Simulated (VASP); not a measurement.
```xyz
1
Lattice="-2.7129 2.6690 2.5609 2.7129 -2.6690 2.5609 2.7129 2.6690 -2.5609" Properties=species:S:1:pos:R:3 pbc="T T T"
K      0.0000     0.0000     0.0000
```

The base run (VASP): PBE GGA, plane waves, VASP's PBE PAW potentials (set 64). Run with 400 eV cut-off, 9×9×9 Γ-centred mesh, first-order Methfessel-Paxton smearing of 0.10 eV, potentials K_sv.

One setting is varied; ΔE counts from the base run. The base run took about 20 core-seconds. Costs are core time on shared hosts, one run each; read them as rough ratios.

```
setting           cost over the base run  electronic steps  ΔE (meV/atom)
----------------  ----------------------  ----------------  -------------
base run                       reference                10            0.0
ALGO = Fast         within a factor of 2                11            0.0
ALGO = All          within a factor of 2                14            0.0
ALGO = Conjugate    within a factor of 2                14            0.0
ALGO = Damped       within a factor of 2                23            0.0
ALGO = VeryFast            about 5 times                64            26.6
```

The choice of solver should not change the converged energy. The other five runs agree; the VeryFast run stopped on a wrong, higher electronic solution, so its 26.6 meV/atom is a failure of the solver in this run and not a property of K.

Left out are runs that failed, have no time on record or changed the cell.

The compound is K in the bcc structure. The cell was not relaxed at this level, it is distorted from the ideal structure.
